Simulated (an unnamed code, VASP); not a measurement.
# GaP: VASP beside the unnamed code, part 2 of 2

Wanted: the spread between two codes on one cell, functional and k mesh. The cell is taken from a series of runs on this material, whose earlier steps may have relaxed, scaled, displaced or heated it; both programs get it as it stands.

VASP 6.6.1 and the unnamed code.

So far: Starting point; VASP: G0W0 gap, LDA.

## Step 3: unnamed code: G0W0 gap, LDA

Level of this step: the unnamed code beside VASP: G0W0 on Kohn-Sham DFT, plane waves, LDA (unnamed code).

The unnamed code runs on its PAW soft_1 files.

The same cell, functional (in two slightly different forms) and mesh now go to the unnamed code, which takes its cutoff from its data sets.

input.yaml reads:

```yaml
crystal:
  lattice:
    - [0.0, 5.3905533987, -5.3905533987]
    - [5.3905533987, 5.3905533987, 0.0]
    - [5.3905533987, 0.0, -5.3905533987]
  atoms:
    - { symbol: Ga, position: [0.0, 0.0, 0.0] }
    - { symbol: Ga, position: [0.0, 0.5, 0.0] }
    - { symbol: Ga, position: [0.5, 0.5, 0.0] }
    - { symbol: Ga, position: [0.5, 0.0, 0.0] }
    - { symbol: Ga, position: [0.0, 0.5, 0.5] }
    - { symbol: Ga, position: [0.0, 0.0, 0.5] }
    - { symbol: Ga, position: [0.5, 0.0, 0.5] }
    - { symbol: Ga, position: [0.5, 0.5, 0.5] }
    - { symbol: P, position: [0.875, 0.375, 0.875] }
    - { symbol: P, position: [0.875, 0.875, 0.875] }
    - { symbol: P, position: [0.375, 0.875, 0.875] }
    - { symbol: P, position: [0.375, 0.375, 0.875] }
    - { symbol: P, position: [0.875, 0.875, 0.375] }
    - { symbol: P, position: [0.875, 0.375, 0.375] }
    - { symbol: P, position: [0.375, 0.375, 0.375] }
    - { symbol: P, position: [0.375, 0.875, 0.375] }
kpoints:
  mp_grid: { grid: [2, 2, 2] }
hamiltonian:
  xc: lda
  pseudopotentials: { kind: paw, paw: { folder: soft_1 }, xc_functional: pbe }
scf:
  occupations: { method: fixed }
gw:
  n_empty_bands: 266
  ecut_chi: 52
  qp_bands: [v4, c4]
  qp_kpoints: band_edges
  screening: { model: contour_deformation }
```

Run with:

```sh
$ dft run input.yaml --threads 8 --pin off --max-ram 17510MiB --backend cpu --events-out ev --progress --plain --runs-dir out
```

Numbers of over 12 decimals in the logs are rounded to 6 here.

The program printed:

```text
Engine: dft, aarch64-unknown-linux-gnu
Pseudopotentials: kind: paw
Pseudopotential: Ga, paw, valence charge 13, recommended cutoff 420 eV (normal), soft_1/Ga.paw
Pseudopotential: P, paw, valence charge 5, recommended cutoff 420 eV (normal), soft_1/P.paw
Functional definition: SPW92
  exchange = slater_x
  correlation = pw_c
Crystal: 16 atoms, lattice volume = 313.278 Å³
Basis set: ecut = 420 eV, 6183 PW (Γ)
Bands: 88, of which v1, the nominal top of the filled ones, is band 72 counted from 1 (71 counted from 0)
Symmetry: 192 space group operations
Space group: F-43m (ITA 216), of the structure as read, at distance tolerance 6.8e-5 Å
k-points: 3 of 8
Non-local potential: Ga, projectors of the file, l = 0: 2, l = 1: 2, l = 2: 3, l = 3: 1
Non-local potential: P, projectors of the file, l = 0: 2, l = 1: 2, l = 2: 1
PAW form: soft (Blöchl's): semilocal exchange-correlation on the pseudo side does not see the compensation charge
PAW frozen core: Ga, regenerated for the run's functional, and the local potential with it (the file was generated under x = pbe(κ = 0.804, μ = 0.219515), c = pbe(β = 0.066725))
PAW frozen core: P, regenerated for the run's functional, and the local potential with it (the file was generated under x = pbe(κ = 0.804, μ = 0.219515), c = pbe(β = 0.066725))
PAW one-centre angular grid: Ga, 590 points (default); XC on 64 Gauss nodes
PAW one-centre angular grid: P, 110 points (default); XC on 64 Gauss nodes
Initial density: superposition of atomic densities (chi_scale 0.1, normalization cell, long waves kept (reshape's long-wave potential 0.00 eV rms))
Initial wavefunctions: pseudopotential atomic-orbital guess
Functional: x = slater, c = lda
SCF iter   1: F=—  HF=-35470.723243 eV  |F-HF|=—  |Δ(HF+E_count)|=         —  Δρ=4.68e-2  dr2=5.98e0  ethr=3.10e-3  ⟨swp⟩=5.7  Hψ=927  notcnv=0  defer=31
preconditioner: auto → Resta (q_TF=auto, 2.397 Å⁻¹)  ε∞=4.2  [insulator: Δε(μ)=1.908 eV  Ē_g=14.007 eV  n_scr=64 (ndim 8)  ℏωp=25.2 eV  f_vac=0.000  ε∞_Penn≈4.2]
SCF iter   2: F=—  HF=-35469.399744 eV  |F-HF|=—  |Δ(HF+E_count)|=    1.32e0  Δρ=2.69e-2  dr2=1.77e0  ethr=3.10e-3  ⟨swp⟩=2.3  Hψ=391  notcnv=0  defer=28
SCF iter   3: F=—  HF=-35469.022018 eV  |F-HF|=—  |Δ(HF+E_count)|=   3.78e-1  Δρ=5.85e-3  dr2=9.78e-2  ethr=1.23e-3  ⟨swp⟩=2.3  Hψ=471  notcnv=0  defer=28
SCF iter   4: F=—  HF=-35468.921031 eV  |F-HF|=—  |Δ(HF+E_count)|=   1.01e-1  Δρ=2.13e-3  dr2=2.02e-2  ethr=6.79e-5  ⟨swp⟩=3.0  Hψ=473  notcnv=0  defer=41
SCF iter   5: F=—  HF=-35468.917711 eV  |F-HF|=—  |Δ(HF+E_count)|=   3.32e-3  Δρ=8.50e-4  dr2=2.19e-3  ethr=1.40e-5  ⟨swp⟩=2.3  Hψ=466  notcnv=0  defer=41
SCF iter   6: F=—  HF=-35468.918665 eV  |F-HF|=—  |Δ(HF+E_count)|=   9.54e-4  Δρ=9.62e-5  dr2=2.72e-5  ethr=1.52e-6  ⟨swp⟩=2.7  Hψ=449  notcnv=0  defer=41
SCF iter   7: F=—  HF=-35468.918681 eV  |F-HF|=—  |Δ(HF+E_count)|=   1.58e-5  Δρ=2.32e-5  dr2=7.10e-7  ethr=1.89e-8  ⟨swp⟩=2.0  Hψ=471  notcnv=0  defer=40
SCF iter   8: F=-35468.918683 eV  HF=-35468.918683 eV  |F-HF|=2.17e-8  |Δ(HF+E_count)|=   1.70e-6  Δρ=3.40e-6  dr2=3.86e-8  ethr=6.94e-11  ⟨swp⟩=17.3  Hψ=1412  notcnv=0
SCF 1 converged in 8 iterations: F = -35468.918683 eV  dr2 = 3.86e-8
  greatest PAW one-centre occupation: 0.994 electrons in one spin orbital (limit 2), on the Ga atom at site 7 (counted from 0), in its partial waves of l = 2
NSCF: frozen V_eff on 3 k-points
G₀W₀ screening: q 1/3
[... further progress lines ...]
NSCF: frozen V_eff on 1 k-points
NSCF: frozen V_eff on 1 k-points
SCF converged after 8 iterations
Free energy (F): -35468.918683 eV
Harris-Foulkes:  -35468.918683 eV  (|F-HF|=2.17e-8)
Internal energy: -35468.918683 eV  (E = F + TS)
E sigma→0 (E₀):  -35468.918683 eV
Fermi energy:    7.300531 eV
--- Per-component energies (eV) ---
  E_band       = -464.825338
  E_kinetic    = 1460.843877
  E_local      = -13274.364728  (includes V_loc(G=0)·N_el)
  E_nonlocal   = -455.350089
  E_hartree    = 8056.470694
  E_xc         = -1087.599489
  E_vxc        = -948.872955  (∫ρ·V_xc dr)
  E_paw        = -19565.744613  (= ΣΔE_a)
  E_vpaw       = -3360.018306  (= ΣTr[D̂ρ^β])
  E_aug_tail   = -0.001448  (compensation charges beyond the density's cutoff)
  E_ewald      = -10617.939551
  E_core_change = 14.766664  (= ΣΔE_core)
  E_smearing   = -0.000000  (= −TS)
  E_closure    = -0.000000  (closes the sum)
  Σ components = -35468.918683   (vs F -35468.918683, Δ=0.00e0)
--- Band table (eV) ---
  k-point 0: bands = [... 68 lower, 6.1138, 7.3005, 7.3005, 7.3005, 8.6905, 8.6905, 8.6905, 8.8778, ... 12 higher]
  k-point 1: bands = [... 68 lower, 6.5911, 6.5911, 6.5911, 6.5911, 9.3785, 9.3785, 9.5730, 9.5730, ... 12 higher]
  k-point 2: bands = [... 68 lower, 6.0203, 6.0203, 6.0203, 6.0203, 9.2731, 9.2731, 10.3631, 10.3631, ... 12 higher]
--- G₀W₀: contour deformation, 6 samples at zero and on the imaginary axis and 1 off it, 8 q-points, 266 empty bands' worth ---
  eigenvalues of the whole cell's RPA ε∞ on this k-mesh (on a slab, of 1 + 4πα/V) = 19.8068, 19.8068, 19.8068; static W/v taken at q = 0 is 0.050488
  bands read: the sum over 338 bands ends inside a degenerate multiplet in 3 slots, whose members it reads at an even weight; the widest, k=1: bands 335 to 340 (counted from 1) at 4/6 each
  gw.qp_kpoints: band_edges: 3 of 3 stored k-points solved, in 1 pass; an edge of the gap read off the rows below is read off those points alone
    ik  band        ε_KS         Σx   Σc(E_QP)       V_xc       Z   E_QP_lin       E_QP  E_QP is
     0    69      6.1138   -16.9529     2.1806   -14.7894  0.7654     6.1309     6.1309  root
     0    70      7.3005   -17.5974     1.8499   -15.8102  0.7729     7.3633     7.3633  root
     0    71      7.3005   -17.5974     1.8499   -15.8102  0.7729     7.3633     7.3633  root
     0    72      7.3005   -17.5974     1.8499   -15.8102  0.7729     7.3633     7.3633  root
     0    73      8.6905    -6.9987    -3.7454   -11.1829  0.7945     9.1316     9.1293  root
     0    74      8.6905    -6.9987    -3.7454   -11.1829  0.7945     9.1316     9.1293  root
     0    75      8.6905    -6.9987    -3.7454   -11.1829  0.7945     9.1316     9.1293  root
     0    76      8.8778    -9.3096    -3.8506   -14.0610  0.7856     9.7893     9.7786  root
     1    69      6.5911   -17.0575     1.9893   -15.1091  0.7695     6.6319     6.6319  root
     1    70      6.5911   -17.0575     1.9893   -15.1091  0.7695     6.6319     6.6319  root
     1    71      6.5911   -17.0575     1.9893   -15.1091  0.7695     6.6319     6.6319  root
     1    72      6.5911   -17.0575     1.9893   -15.1091  0.7695     6.6319     6.6319  root
     1    73      9.3785    -9.0815    -3.9953   -14.0132  0.7828    10.3275    10.3148  root
     1    74      9.3785    -9.0815    -3.9953   -14.0132  0.7828    10.3275    10.3148  root
     1    75      9.5730    -7.6033    -3.9322   -12.1683  0.7869    10.2112    10.2058  root
     1    76      9.5730    -7.6033    -3.9322   -12.1683  0.7869    10.2112    10.2058  root
     2    69      6.0203   -16.7890     2.1386   -14.6631  0.7654     6.0330     6.0330  root
     2    70      6.0203   -16.7890     2.1386   -14.6631  0.7654     6.0330     6.0330  root
     2    71      6.0203   -16.7890     2.1386   -14.6631  0.7654     6.0330     6.0330  root
     2    72      6.0203   -16.7890     2.1386   -14.6631  0.7654     6.0330     6.0330  root
     2    73      9.2731    -7.5111    -3.8474   -12.0373  0.7882     9.9577     9.9518  root
     2    74      9.2731    -7.5111    -3.8474   -12.0373  0.7882     9.9577     9.9518  root
     2    75     10.3631    -8.1781    -4.1752   -13.1607  0.7783    11.1812    11.1704  root
     2    76     10.3631    -8.1781    -4.1752   -13.1607  0.7783    11.1812    11.1704  root
```

Run time: 21 s. Hardware: 8 threads of Arm Neoverse V1, shared host; peak memory 1.7 GiB.

Reading the cycles: dr2 is the Hartree energy of the density residual (eV), the measure of convergence; HF is the Harris–Foulkes estimate of the energy, which meets the free energy F at convergence.

## Step 4: Side by side

Known differences besides the potentials themselves: the two LDA forms differ slightly; fixed occupations in the unnamed code, narrow Gaussian smearing in VASP; the cutoff is 420 eV in the unnamed code and 430 eV in VASP; VASP's log shows a relativistic correction to its local exchange, the unnamed code's none; the unnamed code integrates over frequency by contour deformation, VASP on a grid of NOMEGA points; the unnamed code's G0W0 levels solve the quasiparticle equation, VASP's are linearised. Total energies have different zeros and are not compared.

Compared:

```tsv
quantity	unnamed code	VASP	difference
G0W0 gap on the mesh (eV)	1.77	1.75	+0.02
Kohn-Sham gap under it (eV)	1.39	1.39	0.00
```

## Step 5: Results

```
difference in G0W0 gap on the mesh (G0W0 gap, LDA) : 0.018 eV
```

In words: The difference in G0W0 gap on the mesh is 0.018 eV (G0W0 gap, LDA). How closely two codes agree says nothing of how well the functional describes the real material.

[Lines on the potential files, build, host, timing and source positions are cut from VASP's logs without a mark.]

[Logs are printed without paths, hosts, clocks, repeated set-up lines and the standing remarks that a program may print on its own settings, such as how far it seeks lower states.]

[Hosts, paths, dates, database ids (printed as entryN), source tags and the programs' standing remarks are cut or masked in the printed files.]

[VASP runs that did not converge can be left out without a line of their own.]
